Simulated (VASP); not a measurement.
All values below come from LDA (Ceperley-Alder, Perdew-Zunger), VASP's LDA PAW potentials (set 64) (plane waves; VASP).

VASP input:

INCAR:
```
SYSTEM = CoSi2
PREC = Accurate
ENCUT = 300
EDIFF = 1E-6
NELM = 100
ALGO = Normal
LREAL = .FALSE.
LASPH = .TRUE.
ISMEAR = -1
SIGMA = 0.1
LMAXMIX = 4
LWAVE = .FALSE.
LCHARG = .FALSE.
ISIF = 2
ISPIN = 2
LORBIT = 11
```

File KPOINTS:
```
Automatic mesh
0
Gamma
9 9 9
0 0 0
```

File POSCAR:
```
CoSi2
3.7811640
  0.0000000000   0.7071068592   0.7071068592
  0.7071068592   0.0000000000   0.7071068592
  0.7071068592   0.7071068592   0.0000000000
Co Si
1 2
Cart
  0.0000000000   0.0000000000   0.0000000000
  1.0606602887   1.0606602887   1.0606602887
  0.3535534296   0.3535534296   0.3535534296
```

POTCAR, in this order: Co Si (LDA.64 set). Program: vasp_std. The INCAR's line for the spin-polarised start is left out here.

Output of the run:

### OUTCAR
```
 ion  position               nearest neighbor table
   1  0.000  0.000  0.000-   2 2.32   2 2.32   2 2.32   2 2.32   3 2.32   3 2.32   3 2.32   3 2.32
  LATTYP: Found a face centered cubic cell.
 ALAT       =     5.3473740000
 Subroutine PRICEL returns:
 Original cell was already a primitive cell.
 Subroutine GETGRP returns: Found 48 space group operations
The static configuration has the point symmetry O_h .
The dynamic configuration has the point symmetry O_h .
The overall configuration has the point symmetry O_h .
 Subroutine INISYM returns: Found 48 space group operations
 Subroutine IBZKPT returns following result:
 Found     35 irreducible k-points:

 Following reciprocal coordinates:
            Coordinates               Weight
  0.000000  0.000000  0.000000      1.000000
  0.111111  0.000000  0.000000      8.000000
  0.222222  0.000000  0.000000      8.000000
  0.333333  0.000000  0.000000      8.000000
  0.444444  0.000000  0.000000      8.000000
  0.111111  0.111111  0.000000      6.000000
  0.222222  0.111111  0.000000     24.000000
  0.333333  0.111111  0.000000     24.000000
  0.444444  0.111111  0.000000     24.000000
...
```

**OSZICAR**
```
       N       E                     dE             d eps       ncg     rms          rms(c)
DAV:   1     0.479592489215E+02    0.47959E+02   -0.49927E+03  1728   0.857E+02
DAV:   2    -0.202588392412E+02   -0.68218E+02   -0.63550E+02  1712   0.211E+02
DAV:   3    -0.231967816281E+02   -0.29379E+01   -0.28502E+01  2152   0.490E+01
DAV:   4    -0.232629684338E+02   -0.66187E-01   -0.66053E-01  2064   0.745E+00
DAV:   5    -0.232648515759E+02   -0.18831E-02   -0.18828E-02  2212   0.123E+00    0.144E+01
DAV:   6    -0.265027197616E+02   -0.32379E+01   -0.36985E+01  2140   0.126E+02    0.173E+01
DAV:   7    -0.219369590955E+02    0.45658E+01   -0.15935E+01  2236   0.984E+01    0.372E+00
DAV:   8    -0.219366958434E+02    0.26325E-03   -0.98177E-01  2012   0.780E+00    0.194E+00
DAV:   9    -0.218971988281E+02    0.39497E-01   -0.11142E-01  2216   0.673E+00    0.471E-01
DAV:  10    -0.218967023296E+02    0.49650E-03   -0.51665E-03  2032   0.671E-01    0.260E-01
DAV:  11    -0.218965153346E+02    0.18699E-03   -0.17102E-04  2332   0.122E-01    0.626E-02
DAV:  12    -0.218965389047E+02   -0.23570E-04   -0.40286E-05  2508   0.107E-01    0.379E-02
DAV:  13    -0.218965360861E+02    0.28187E-05   -0.63856E-06  2192   0.417E-02    0.143E-02
DAV:  14    -0.218965346153E+02    0.14708E-05   -0.48704E-07  1128   0.101E-02    0.504E-03
DAV:  15    -0.218965346059E+02    0.93610E-08   -0.53646E-07   992   0.647E-03
   1 F= -.21896535E+02 E0= -.21878115E+02  d E =-.368399E-01  mag=     0.0000
```

File OUTCAR:
```
------------------------ aborting loop because EDIFF is reached ----------------------------------------
  FORCE on cell =-STRESS in cart. coord.  units (eV):
  Direction    XX          YY          ZZ          XY          YZ          ZX
  --------------------------------------------------------------------------------------
  Total       -1.8068257     -1.8068257     -1.8068257      0.0000000      0.0000000      0.0000000
  in kB      -75.7295115    -75.7295115    -75.7295115      0.0000000      0.0000000      0.0000000
  external PRESSURE =     -75.7295115 kB  Pullay stress =       0.0000000 kB
  volume of cell :       38.23
      direct lattice vectors                 reciprocal lattice vectors
     0.000000000  2.673687000  2.673687000    -0.187007679  0.187007679  0.187007679
     2.673687000  0.000000000  2.673687000     0.187007679 -0.187007679  0.187007679
     2.673687000  2.673687000  0.000000000     0.187007679  0.187007679 -0.187007679
 POSITION                                       TOTAL-FORCE (eV/Angst)
 -----------------------------------------------------------------------------------
      0.00000      0.00000      0.00000        -0.000000      0.000000      0.000000
      4.01053      4.01053      4.01053        -0.000000     -0.000000     -0.000000
      1.33684      1.33684      1.33684         0.000000      0.000000      0.000000
 -----------------------------------------------------------------------------------
    total drift:                               -0.000000      0.000000      0.000000
  FREE ENERGIE OF THE ION-ELECTRON SYSTEM (eV)
  ---------------------------------------------------
  free  energy   TOTEN  =       -21.8965346059 eV

  energy  without entropy=      -21.8596947061  energy(sigma->0) =      -21.87811466

 total charge

# of ion       s       p       d       tot
------------------------------------------
    1        0.546   0.723   7.608   8.877
    2        0.725   0.886   0.000   1.611
    3        0.725   0.886   0.000   1.611
--------------------------------------------------
tot          1.996   2.496   7.608  12.100

 magnetization (x)

# of ion       s       p       d       tot
------------------------------------------
    1       -0.000  -0.000  -0.000  -0.000
    2       -0.000  -0.000   0.000  -0.000
    3       -0.000  -0.000   0.000  -0.000
--------------------------------------------------
tot         -0.000  -0.000  -0.000  -0.000
```
(Selected blocks of OUTCAR.)

At this cut-off the stress carries a Pulay error, which pulls relaxed volumes low. The run starts from a moment of 0.75 μB on Co and none on Si, and ends non-magnetic.

The structure comes from a computed database's CoSi2 entry; how it stands against other phases isn't given here. The cell was not relaxed at this level. The run is one of a series of settings (ISPIN = 2, a spin-polarised start, where the base run has no spin polarisation), some of them coarse on purpose.
